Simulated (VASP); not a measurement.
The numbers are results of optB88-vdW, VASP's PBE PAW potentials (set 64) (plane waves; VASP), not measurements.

VASP input:

### KPOINTS
```
k-points along high-symmetry lines
15
Line-mode
Reciprocal
  0.000000   0.000000   0.000000 ! GAMMA
  0.500000   0.000000   0.500000 ! X

  0.500000   0.000000   0.500000 ! X
  0.625000   0.250000   0.625000 ! U

  0.375000   0.375000   0.750000 ! K
  0.000000   0.000000   0.000000 ! GAMMA

  0.000000   0.000000   0.000000 ! GAMMA
  0.500000   0.500000   0.500000 ! L

  0.500000   0.500000   0.500000 ! L
  0.500000   0.250000   0.750000 ! W

  0.500000   0.250000   0.750000 ! W
  0.500000   0.000000   0.500000 ! X
```

### INCAR
```
# general
SYSTEM  =EuO
PREC    =Accurate
ENCUT   =520   # plane-wave cut-off (eV)
LREAL   =F   # projection in real space or not
LASPH   =T   # aspherical one-centre terms
ICHARG  =11

# electronic loop
EDIFF   =1E-7   # SCF stop (eV)
NELM    =100
ALGO    =Normal   # blocked Davidson
LMAXMIX =6   # l cut-off of mixed one-centre charges

# smearing
ISMEAR  =0
SIGMA   =0.05

# functional
GGA     =BO
LUSE_VDW=T
AGGAC   =0.0
PARAM1  =0.1833333333
PARAM2  =0.22

# output
LWAVE   =F
LCHARG  =F
LORBIT  =11
```

**POSCAR**
```
EuO
1
    0.0000000000     2.4780305430     2.4780305430
    2.4780305430     0.0000000000     2.4780305430
    2.4780305430     2.4780305430     0.0000000000
Eu O
1 1
Direct
  0.0000000000   0.0000000000   0.0000000000
  0.5000000000   0.5000000000   0.5000000000
```

POTCAR, in this order: Eu_2 O (PBE.64 set). Program: vasp_std. Read from the step before: CHGCAR.

The run wrote:

File OSZICAR:
```
       N       E                     dE             d eps       ncg     rms          rms(c)
DAV:   1     0.874166137008E+02    0.87417E+02   -0.62891E+03  2068   0.122E+03
DAV:   2     0.119972773711E+01   -0.86217E+02   -0.81497E+02  2834   0.312E+02
DAV:   3    -0.762290709577E+01   -0.88226E+01   -0.76573E+01  3234   0.877E+01
DAV:   4    -0.781841808935E+01   -0.19551E+00   -0.19490E+00  3098   0.106E+01
DAV:   5    -0.782065183121E+01   -0.22337E-02   -0.22308E-02  2929   0.911E-01
DAV:   6    -0.782068570303E+01   -0.33872E-04   -0.33850E-04  2816   0.958E-02
DAV:   7    -0.782068617617E+01   -0.47315E-06   -0.47313E-06  3109   0.126E-02
DAV:   8    -0.782068618081E+01   -0.46412E-08   -0.46518E-08  2126   0.108E-03
   1 F= -.78206862E+01 E0= -.78206862E+01  d E =-.588275E-18
```

**OUTCAR**
```
 val. band max:        1.4577278438   @ k =   0.5000   0.0000   0.5000

 cond. band min:       4.1884951375   @ k =   0.5000   0.0000   0.5000



 k-point     1 :       0.0000    0.0000    0.0000
  band No.  band energies     occupation
      1     -13.8782      2.00000
      2     -12.8761      2.00000
      3     -12.8761      2.00000
      4     -12.8761      2.00000
      5       1.3849      2.00000
      6       1.3849      2.00000
      7       1.3849      2.00000
      8       6.0919      0.00000
      9       7.4807      0.00000
     10       7.4807      0.00000
     11       7.4807      0.00000

 k-point     2 :       0.0357    0.0000    0.0357
  band No.  band energies     occupation
      1     -13.9717      2.00000
      2     -12.8834      2.00000
      3     -12.8834      2.00000
      4     -12.7796      2.00000
      5       1.2733      2.00000
      6       1.3776      2.00000
      7       1.3776      2.00000
      8       6.1857      0.00000
      9       7.4048      0.00000
     10       7.5493      0.00000
     11       7.5493      0.00000

 k-point     3 :       0.0714    0.0000    0.0714
  band No.  band energies     occupation
      1     -14.1774      2.00000
      2     -12.9049      2.00000
      3     -12.9049      2.00000
      4     -12.5682      2.00000
      5       0.9851      2.00000
      6       1.3576      2.00000
      7       1.3576      2.00000
      8       6.4280      0.00000
      9       7.1940      0.00000
     10       7.7512      0.00000
     11       7.7512      0.00000

 k-point     4 :       0.1071    0.0000    0.1071
  band No.  band energies     occupation
      1     -14.4068      2.00000
      2     -12.9394      2.00000
      3     -12.9394      2.00000
      4     -12.3398      2.00000
      5       0.6194      2.00000
      6       1.3311      2.00000
      7       1.3311      2.00000
      8       6.7463      0.00000
      9       6.8881      0.00000
     10       8.0754      0.00000
...
```

The 4f electrons are frozen in the core of the lanthanide potential, so 4f levels, which can set the real gap, and their magnetism are missing. The density is held fixed in this step, so its total energy and stress have no physical meaning.

The compound is EuO in the rock salt structure. It was relaxed first, which changed the volume by -10 %.
